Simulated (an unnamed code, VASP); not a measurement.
# Cross-check of C (C strained to the junction's net) between VASP and the unnamed code, part 2 of 2

One calculation is typed for both programs; each brings its own data sets. How far apart do they land? Of the first pair: The structure shown is the start of the unnamed-code relaxation below; VASP solves that cell, so the two are compared at the walk's first step.

VASP 6.6.1 and the unnamed code.

So far: Starting point; the unnamed code: relaxation, PBE; VASP: single point, PBE, start cell, pair 1.

### Step 3. VASP: single point, PBE, start cell, pair 1 (continued)

Level of this step: PBE; plane waves and PAW (C) (VASP).

Numbers of over 12 decimals in the logs are rounded to 6 here.

Parts of OUTCAR (step 3):

```text
ion  position               nearest neighbor table
   1  1.000  1.000  0.000-   2 1.54   6 1.55   6 1.55   6 1.55
   2  1.000  1.000  0.250-   1 1.54   3 1.55   3 1.55   3 1.55
   3  0.333  0.667  0.333-   4 1.54   2 1.55   2 1.55   2 1.55
   4  0.333  0.667  0.583-   3 1.54   5 1.55   5 1.55   5 1.55
   5  0.667  0.333  0.667-   6 1.54   4 1.55   4 1.55   4 1.55
   6  0.667  0.333  0.917-   5 1.54   1 1.55   1 1.55   1 1.55

  LATTYP: Found a hexagonal cell.
 ALAT       =     2.5420000000
 C/A-ratio  =     2.4206113297

 Subroutine GETGRP returns: Found 12 space group operations
 (whereof  6 operations were pure point group operations)

The static configuration has the point symmetry C_3v.
 The point group associated with its full space group is D_3d.

 Found    165 irreducible k-points:

   k-points           NKPTS =    165   k-points in BZ     NKDIM =    165   number of bands    NBANDS=     18

   dimension x,y,z NGX =    20 NGY =   20 NGZ =   48
   dimension x,y,z NGXF=    40 NGYF=   40 NGZF=   96

   ENCUT  =  520.0 eV  38.22 Ry    6.18 a.u.   4.73  4.73 11.44*2*pi/ulx,y,z

   NELECT =      24.0000    total number of electrons

 k-points in reciprocal lattice and weights: Automatic mesh
   0.00000000  0.00000000  0.00000000       0.001
   0.05555556  0.00000000  0.00000000       0.004
   0.11111111  0.00000000  0.00000000       0.004
   0.16666667  0.00000000  0.00000000       0.004
   0.22222222  0.00000000  0.00000000       0.004
   0.27777778  0.00000000  0.00000000       0.004
   0.33333333  0.00000000  0.00000000       0.004
   0.38888889  0.00000000  0.00000000       0.004
   0.44444444  0.00000000  0.00000000       0.004
[...]
-0.27777778 -0.38888889  0.40000000       0.007
   0.33333333  0.33333333  0.40000000       0.002

 average (electrostatic) potential at core
       1 -45.5523       2 -45.5523       3 -45.5523       4 -45.5523       5 -45.5523
       6 -45.5523

 E-fermi :  11.6223

 k-point     1 :       0.0000    0.0000    0.0000
  band No.  band energies     occupation
    ...
      8       7.1736      2.00000
      9       7.1736      2.00000
     10       9.5579      2.00000
     11       9.5611      2.00000
     12       9.5611      2.00000
     13      14.9995      0.00000
     14      14.9995      0.00000
     15      15.3459      0.00000
     16      17.7380      0.00000
     17      17.7432      0.00000
    ...

 k-point     2 :       0.0556    0.0000    0.0000
  band No.  band energies     occupation
    ...
      8       7.1675      2.00000
      9       7.3864      2.00000
     10       9.0757      2.00000
     11       9.3404      2.00000
     12       9.4630      2.00000
     13      15.1858      0.00000
     14      15.2732      0.00000
     15      15.5744      0.00000
     16      17.2409      0.00000
     17      17.5797      0.00000
    ...

 k-point     3 :       0.1111    0.0000    0.0000
  band No.  band energies     occupation
    ...
      8       6.5550      2.00000
      9       7.3419      2.00000
     10       7.9018      2.00000
     11       8.7980      2.00000
     12       9.1903      2.00000
     13      15.4259      0.00000
     14      15.9633      0.00000
     15      16.2935      0.00000
     16      16.6021      0.00000
     17      17.8437      0.00000
    ...

  Total       -1.4990125     -1.4990131      1.3432214      0.0000000     -0.0000000      0.0000000
  in kB      -69.7482672    -69.7482941     62.4993864      0.0000000     -0.0000000      0.0000000
  external PRESSURE =     -25.6657250 kB  Pullay stress =       0.0000000 kB

  energy-cutoff  :      520.00
  volume of cell :       34.43
      direct lattice vectors                 reciprocal lattice vectors
     2.542000000  0.000000000  0.000000000     0.393391031  0.227124374  0.000000000
    -1.271000000  2.201437000  0.000000000     0.000000000  0.454248748  0.000000000
     0.000000000  0.000000000  6.153194000     0.000000000  0.000000000  0.162517223

 POSITION                                       TOTAL-FORCE (eV/Angst)
 -----------------------------------------------------------------------------------
      1.27100      2.20144      0.00000         0.000000      0.000000     -0.043491
      1.27100      2.20144      1.53830         0.000000     -0.000000      0.043491
      0.00000      1.46762      2.05106        -0.000000     -0.000000     -0.043491
      0.00000      1.46762      3.58936         0.000000      0.000000      0.043491
      1.27100      0.73381      4.10213        -0.000000     -0.000000     -0.043491
      1.27100      0.73381      5.64043        -0.000000     -0.000000      0.043491
 -----------------------------------------------------------------------------------
    total drift:                               -0.000000      0.000491     -0.000023

  FREE ENERGIE OF THE ION-ELECTRON SYSTEM (eV)
  ---------------------------------------------------
  free  energy   TOTEN  =       -54.5448618829 eV

  energy  without entropy=      -54.5448618828  energy(sigma->0) =      -54.54486188

 total charge
# of ion       s       p       d       tot
------------------------------------------
    1        0.827   1.736   0.000   2.563
    2        0.827   1.736   0.000   2.563
    3        0.827   1.736   0.000   2.563
    4        0.827   1.736   0.000   2.563
    5        0.827   1.736   0.000   2.563
    6        0.827   1.736   0.000   2.563
--------------------------------------------------
tot          4.964  10.413   0.000  15.378

[... 3 further parts left out ...]
```

The run ends at a pressure of -2.57 GPa, with forces up to 0.043 eV/Å.

### Step 4. Differences

Known differences besides the potentials themselves: the cutoff is 420 eV in the unnamed code and 520 eV in VASP. Total energies have different zeros and are not compared.

Forces (eV/Å; atoms numbered as in POSCAR):

```tsv
atom	unnamed code x, y, z	VASP x, y, z
C1	0.000, 0.000, -0.040	0.000, 0.000, -0.043
C2	0.000, 0.000, 0.040	0.000, 0.000, 0.043
C3	0.000, 0.000, -0.040	0.000, 0.000, -0.043
C4	0.000, 0.000, 0.040	0.000, 0.000, 0.043
C5	0.000, 0.000, -0.040	0.000, 0.000, -0.043
C6	0.000, 0.000, 0.040	0.000, 0.000, 0.043
```

The forces differ by 2.3 meV/Å r.m.s., which is 9.0 % of the r.m.s. force of 0.025 eV/Å (both taken over all components).

### Step 5. The unnamed code: relaxation, PBE

This run makes the geometry at which the two programs are then compared. The cell compared in this pair holds 34.59 Å³, against 34.43 Å³ for the pair before.

The structure compared here is the end of the unnamed-code relaxation.

This is the run of step 2 again, met here at its other cell.

### Step 6. VASP: single point, PBE, cell relaxed in part, pair 2

The same cell, functional, mesh and smearing now go to VASP, with its own data sets.

INCAR reads:

```
SYSTEM = C
PREC = Accurate
ENCUT = 600
EDIFF = 1E-06
NELM = 120
ISMEAR = -1
SIGMA = 0.1
LREAL = .FALSE.
ALGO = Normal
GGA = PE
NBANDS = 18
LORBIT = 11
LWAVE = .FALSE.
LCHARG = .FALSE.
ISIF = 2
LASPH = .TRUE.
GGA_COMPAT = .FALSE.
EFERMI = MIDGAP
KPAR = 2
```

POSCAR reads:

```
C
1.0
    2.5420000000      0.0000000000      0.0000000000
   -1.2710000000      2.2014365764      0.0000000000
    0.0000000000      0.0000000000      6.1820074620
C
6
Direct
    1.0000000000      1.0000000000      0.9999559268
    1.0000000000      1.0000000000      0.2500440732
    0.3333333333      0.6666666667      0.3332892601
    0.3333333333      0.6666666667      0.5833774066
    0.6666666667      0.3333333333      0.6666225934
    0.6666666667      0.3333333333      0.9167107399
```

KPOINTS reads:

```
Automatic mesh
0
Gamma
18 18 5
0 0 0
```

Potentials, in the order of the species: C (PBE family, release 64).

On the command line:

```
> mpirun -np 2 vasp_std
```

What it wrote:

```text
[... set-up lines as in an earlier step ...]
 entering main loop
       N       E                     dE             d eps       ncg     rms          rms(c)
DAV:   1     0.607708491936E+02    0.60771E+02   -0.14750E+04  5940   0.148E+03
DAV:   2    -0.528185721220E+02   -0.11359E+03   -0.10982E+03  7476   0.243E+02
DAV:   3    -0.563545791410E+02   -0.35360E+01   -0.35235E+01  8306   0.424E+01
DAV:   4    -0.563812604556E+02   -0.26681E-01   -0.26646E-01  8370   0.363E+00
[...]
DAV:   9    -0.545621692743E+02   -0.10729E-03   -0.28739E-04  7998   0.129E-01    0.281E-02
DAV:  10    -0.545622271562E+02   -0.57882E-04   -0.56997E-05  7690   0.668E-02    0.588E-03
DAV:  11    -0.545622266083E+02    0.54787E-06   -0.33954E-07  7184   0.453E-03
   1 F= -.54562227E+02 E0= -.54562227E+02  d E =-.914434E-10
```

Hardware: 2 MPI ranks of Intel Xeon Platinum 8375C at 2.90GHz (Ice Lake), shared host.

Parts of OUTCAR (step 6):

```text
  Total       -1.6961049     -1.6961049     -0.0009289      0.0000000      0.0000000      0.0000000
  in kB      -78.5510597    -78.5510597     -0.0430184      0.0000000      0.0000000      0.0000000
  external PRESSURE =     -52.3817126 kB  Pullay stress =       0.0000000 kB

 POSITION                                       TOTAL-FORCE (eV/Angst)
 -----------------------------------------------------------------------------------
      0.00000      0.00000      6.18174        -0.000000      0.000000     -0.002152
      0.00000      0.00000      1.54577         0.000000      0.000000      0.002152
     -0.00000      1.46762      2.06040        -0.000000      0.000000     -0.002152
     -0.00000      1.46762      3.60644         0.000000     -0.000000      0.002152
      1.27100      0.73381      4.12107        -0.000000      0.000000     -0.002152
      1.27100      0.73381      5.66711         0.000000     -0.000000      0.002152
 -----------------------------------------------------------------------------------
    total drift:                                0.000000     -0.000000      0.000000

  FREE ENERGIE OF THE ION-ELECTRON SYSTEM (eV)
  ---------------------------------------------------
  free  energy   TOTEN  =       -54.5622266083 eV

  energy  without entropy=      -54.5622266082  energy(sigma->0) =      -54.56222661

[... 1 part as in an earlier step ...]

[... 2 further parts left out ...]
[key lines of the parts left out:]
E-fermi :  11.5563
```

The run ends at a pressure of -5.24 GPa, with forces up to 0.0022 eV/Å.

### Step 7. Differences

What differs besides the data sets and the points named for the pairs above, as far as they apply: the cutoff is 420 eV in the unnamed code and 600 eV in VASP; the unnamed code's pressure holds a Pulay correction, VASP's none. Total energies have different zeros and are not compared.

The two programs side by side:

```tsv
quantity	unnamed code	VASP	difference
pressure (GPa)	-5.20	-5.24	+0.03
gap on the k mesh (eV)	4.118	4.111	+0.007
```

The largest component of a force difference here is 2 meV/Å. A gap on the mesh is an upper bound, since the band edges may lie between its points.

### Step 8. What came out

```
r.m.s. force difference (single point, PBE, start cell, pair 1)                   : 2.3 meV/Å
difference in gap on the k mesh (single point, PBE, cell relaxed in part, pair 2) : 0.0066 eV
```

The r.m.s. force difference is 2.3 meV/Å (single point, PBE, start cell, pair 1), within the 12 meV/Å picked in this series as the mark of a large difference. Such differences can come from data sets, numerical settings and the points named under the comparisons, not from the functional's error against experiment.

[Lines on the potential files, build, host, timing and source positions are cut from VASP's logs without a mark.]

[Logs are printed without paths, hosts, clocks, repeated set-up lines and the standing remarks that a program may print on its own settings, such as how far it seeks lower states.]

[Hosts, paths, dates, database ids (printed as entryN), source tags and the programs' standing remarks are cut or masked in the printed files.]

[VASP runs that did not converge can be left out without a line of their own.]
